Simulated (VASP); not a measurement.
Input for VASP

**INCAR**
```
SYSTEM = Na2S
PREC = Accurate
ENCUT = 400
EDIFF = 1E-6
NELM = 5
ALGO = Normal
LREAL = .FALSE.
LASPH = .TRUE.
ISMEAR = 0
SIGMA = 0.05
GGA = PE
LWAVE = .FALSE.
LCHARG = .FALSE.
ISIF = 2
```

### POSCAR
```
Na2S
1
    0.0000000000     3.3354000000     3.3354000000
    3.3354000000     0.0000000000     3.3354000000
    3.3354000000     3.3354000000     0.0000000000
Na S
2 1
Direct
  0.2500000000   0.2500000000   0.2500000000
  0.7500000000   0.7500000000   0.7500000000
  0.0000000000   0.0000000000   0.0000000000
```

File KPOINTS:
```
Automatic mesh
0
Gamma
5 5 5
0 0 0
```

POTCAR, in this order: Na_pv S (PBE.64 set). Program: vasp_std.

What VASP printed:

File standard output:
```
 POSCAR found type information on POSCAR NaS
 POSCAR found :  2 types and       3 ions
 Reading from existing POTCAR
 Reading from existing POTCAR
 LDA part: xc-table for (Slater+PW92), standard interpolation
 POSCAR, INCAR and KPOINTS ok, starting setup
 WAVECAR not read
 entering main loop
       N       E                     dE             d eps       ncg     rms          rms(c)
DAV:   1     0.134454448420E+03    0.13445E+03   -0.94360E+03   280   0.124E+03
DAV:   2     0.469620834003E-01   -0.13441E+03   -0.13091E+03   298   0.336E+02
DAV:   3    -0.106076098236E+02   -0.10655E+02   -0.10610E+02   340   0.941E+01
DAV:   4    -0.108290873464E+02   -0.22148E+00   -0.22124E+00   334   0.141E+01
DAV:   5    -0.108329940424E+02   -0.39067E-02   -0.39064E-02   366   0.195E+00

 -----------------------------------------------------------------------------
|                                                                             |
|           W    W    AA    RRRRR   N    N  II  N    N   GGGG   !!!           |
|           W    W   A  A   R    R  NN   N  II  NN   N  G    G  !!!           |
|           W    W  A    A  R    R  N N  N  II  N N  N  G       !!!           |
|           W WW W  AAAAAA  RRRRR   N  N N  II  N  N N  G  GGG   !            |
|           WW  WW  A    A  R   R   N   NN  II  N   NN  G    G                |
|           W    W  A    A  R    R  N    N  II  N    N   GGGG   !!!           |
|                                                                             |
|     The electronic self-consistency was not achieved in the given           |
|     number of steps (NELM). The forces and other quantities evaluated       |
|     might not be reliable so examine the results carefully. If you find     |
|     spurious results, we suggest increasing NELM, if you were close to      |
|     convergence or switching to a different ALGO or adjusting the           |
|     density mixing parameters otherwise.                                    |
|                                                                             |
 -----------------------------------------------------------------------------

   1 F= -.10832994E+02 E0= -.10832994E+02  d E =-.732774E-12
```

### OUTCAR
```
------------------------ aborting loop EDIFF was not reached (unconverged)  ----------------------------
  FORCE on cell =-STRESS in cart. coord.  units (eV):
  Direction    XX          YY          ZZ          XY          YZ          ZX
  --------------------------------------------------------------------------------------
  Total        8.7205024      8.7205024      8.7205024      0.0000000      0.0000000     -0.0000000
  in kB      188.2687839    188.2687839    188.2687839      0.0000000      0.0000000     -0.0000000
  external PRESSURE =     188.2687839 kB  Pullay stress =       0.0000000 kB
  volume of cell :       74.21
      direct lattice vectors                 reciprocal lattice vectors
     0.000000000  3.335400000  3.335400000    -0.149907058  0.149907058  0.149907058
     3.335400000  0.000000000  3.335400000     0.149907058 -0.149907058  0.149907058
     3.335400000  3.335400000  0.000000000     0.149907058  0.149907058 -0.149907058
 POSITION                                       TOTAL-FORCE (eV/Angst)
 -----------------------------------------------------------------------------------
      1.66770      1.66770      1.66770        -0.000000     -0.000000     -0.000000
      5.00310      5.00310      5.00310         0.000000      0.000000      0.000000
      0.00000      0.00000      0.00000        -0.000000     -0.000000     -0.000000
 -----------------------------------------------------------------------------------
    total drift:                               -0.000000     -0.000000      0.000000
  FREE ENERGIE OF THE ION-ELECTRON SYSTEM (eV)
  ---------------------------------------------------
  free  energy   TOTEN  =       -10.8329940424 eV

  energy  without entropy=      -10.8329940424  energy(sigma->0) =      -10.83299404
```
(Selected blocks of OUTCAR.)

Read input and log: which fault does this run have?
(A) selective dynamics freezes every atom
(B) LSORBIT needs the non-collinear program vasp_ncl
(C) NELM is too small, so the electronic loop ends before EDIFF is met
(D) SIGMA is far too large

C, NELM is too small, so the electronic loop ends before EDIFF is met. The run did not converge; its last values are not results. Against the sound run, the energy per atom (σ→0) drops by 0.290 eV/atom; the pressure rises by 20.17 GPa; the band gap rises by 1.17 eV.

To mend it, set NELM = 100.

The mended run (PBE GGA, plane waves, VASP's PBE PAW potentials (set 64)) converges, and its OSZICAR ends with
```
   1 F= -.99630992E+01 E0= -.99630992E+01  d E =-.258291E-16
```

The compound is Na2S in the antifluorite structure. The cell was not relaxed at this level.
